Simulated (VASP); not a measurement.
Calculation: PBE GGA, VASP's PBE PAW potentials (set 64) (plane waves; VASP 6.6.1).

A VASP calculation is set up with these files.

### POSCAR
```
Bi
1
    4.2108052666    -2.2932604146     0.0108126707
    4.2108052666     2.2932604146     0.0108126707
    2.9646919197     0.0000000000     3.7614071894
Bi
2
Direct
  0.2341063920   0.2341063920   0.2341063920
  0.7658936080   0.7658936080   0.7658936080
```

KPOINTS:
```
K-points
0
G
  10 10 10
```

**INCAR**
```
! general
SYSTEM  = Bi
PREC    = Accurate
ENCUT   = 480   ! plane-wave cut-off (eV)
LREAL   = .FALSE.
LASPH   = .TRUE.

! electronic loop
EDIFF   = 1E-7   ! SCF stop (eV)
NELM    = 100   ! most electronic steps
ALGO    = Normal   ! blocked Davidson
LMAXMIX = 4

! smearing
ISMEAR  = 1   ! Methfessel-Paxton
SIGMA   = 0.1

! functional
GGA     = PE   ! PBE

! ions
IBRION  = 2   ! conjugate gradients
NSW     = 30   ! most ionic steps
ISIF    = 2   ! forces and stress, cell fixed
EDIFFG  = -0.01

! output
LWAVE   = .FALSE.
LCHARG  = .FALSE.
```

POTCAR, in this order: Bi_d (PBE.64 set). Program: vasp_std.

Output

### OSZICAR
```
       N       E                     dE             d eps       ncg     rms          rms(c)
DAV:   1     0.287114927106E+03    0.28711E+03   -0.15991E+04 10724   0.178E+03
DAV:   2     0.154336781404E+02   -0.27168E+03   -0.26764E+03 10764   0.442E+02
DAV:   3    -0.697206565930E+01   -0.22406E+02   -0.22051E+02 12381   0.152E+02
DAV:   4    -0.773730669305E+01   -0.76524E+00   -0.76390E+00 11886   0.308E+01
DAV:   5    -0.777611721538E+01   -0.38811E-01   -0.38809E-01 14280   0.622E+00    0.103E+00
DAV:   6    -0.777461792731E+01    0.14993E-02   -0.18912E-02 13273   0.153E+00    0.628E-01
DAV:   7    -0.777504219560E+01   -0.42427E-03   -0.13649E-02 11963   0.147E+00    0.110E-01
DAV:   8    -0.777522133405E+01   -0.17914E-03   -0.19309E-03 11615   0.564E-01    0.203E-02
DAV:   9    -0.777523474382E+01   -0.13410E-04   -0.82820E-05 15248   0.964E-02    0.122E-02
DAV:  10    -0.777523409631E+01    0.64751E-06   -0.10067E-05 12878   0.212E-02    0.219E-03
DAV:  11    -0.777523454632E+01   -0.45001E-06   -0.67932E-07  9883   0.935E-03    0.109E-03
DAV:  12    -0.777523453264E+01    0.13679E-07   -0.28609E-07  8708   0.376E-03
   1 F= -.77752345E+01 E0= -.77752823E+01  d E =-.777523E+01
       N       E                     dE             d eps       ncg     rms          rms(c)
DAV:   1    -0.777524699941E+01   -0.12453E-04   -0.85339E-02 11700   0.195E+00    0.171E-02
DAV:   2    -0.777543655406E+01   -0.18955E-03   -0.19435E-03 15734   0.427E-01    0.652E-03
DAV:   3    -0.777543831045E+01   -0.17564E-05   -0.17475E-05 11942   0.422E-02    0.449E-03
DAV:   4    -0.777543832089E+01   -0.10436E-07   -0.16433E-06 15204   0.112E-02    0.125E-03
DAV:   5    -0.777543831376E+01    0.71268E-08   -0.71942E-08  6114   0.222E-03
   2 F= -.77754383E+01 E0= -.77754850E+01  d E =-.203781E-03
       N       E                     dE             d eps       ncg     rms          rms(c)
DAV:   1    -0.777516741488E+01    0.27091E-03   -0.17796E-01 11700   0.281E+00    0.249E-02
DAV:   2    -0.777556363148E+01   -0.39622E-03   -0.40658E-03 15752   0.618E-01    0.972E-03
DAV:   3    -0.777556744907E+01   -0.38176E-05   -0.37125E-05 11863   0.614E-02    0.661E-03
DAV:   4    -0.777556761521E+01   -0.16614E-06   -0.34204E-06 15386   0.165E-02    0.205E-03
DAV:   5    -0.777556762653E+01   -0.11319E-07   -0.17324E-07  8880   0.317E-03
   3 F= -.77755676E+01 E0= -.77756124E+01  d E =-.333094E-03
```

OUTCAR:
```
------------------------ aborting loop because EDIFF is reached ----------------------------------------
  FORCE on cell =-STRESS in cart. coord.  units (eV):
  Direction    XX          YY          ZZ          XY          YZ          ZX
  --------------------------------------------------------------------------------------
  Total        0.2194064      0.1478397      0.2282926      0.0000000      0.0000000     -0.0365726
  in kB        4.8488747      3.2672532      5.0452585      0.0000000      0.0000000     -0.8082541
  external PRESSURE =       4.3871288 kB  Pullay stress =       0.0000000 kB
  volume of cell :       72.50
      direct lattice vectors                 reciprocal lattice vectors
     4.210805267 -2.293260415  0.010812671     0.118982947 -0.218030188 -0.093780802
     4.210805267  2.293260415  0.010812671     0.118982947  0.218030188 -0.093780802
     2.964691920  0.000000000  3.761407189    -0.000684065  0.000000000  0.266397120
 POSITION                                       TOTAL-FORCE (eV/Angst)
 -----------------------------------------------------------------------------------
      2.67161      0.00000      0.88567         0.004393      0.000000     -0.006883
      8.71469      0.00000      2.89737        -0.004393      0.000000      0.006883
 -----------------------------------------------------------------------------------
    total drift:                                0.000000      0.000000      0.000000
  FREE ENERGIE OF THE ION-ELECTRON SYSTEM (eV)
  ---------------------------------------------------
  free  energy   TOTEN  =        -7.7755676265 eV

  energy  without entropy=       -7.7757019934  energy(sigma->0) =       -7.77561242

 reached required accuracy - stopping structural energy minimisation
```
(Selected blocks of OUTCAR.)

**CONTCAR**
```
Bi
   1.00000000000000
     4.2108052666000004   -2.2932604146000002    0.0108126707000000
     4.2108052666000004    2.2932604146000002    0.0108126707000000
     2.9646919196999999    0.0000000000000000    3.7614071893999999
  Bi
     2
Direct
     0.2348174840385685    0.2348174840385685    0.2341115774211266
     0.7651825159614315    0.7651825159614315    0.7658884225788735
```

The compound is Bi in the a7 structure. This cell was strained or had an atom moved on purpose. Symmetry was kept, so distortions that lower it aren't found.
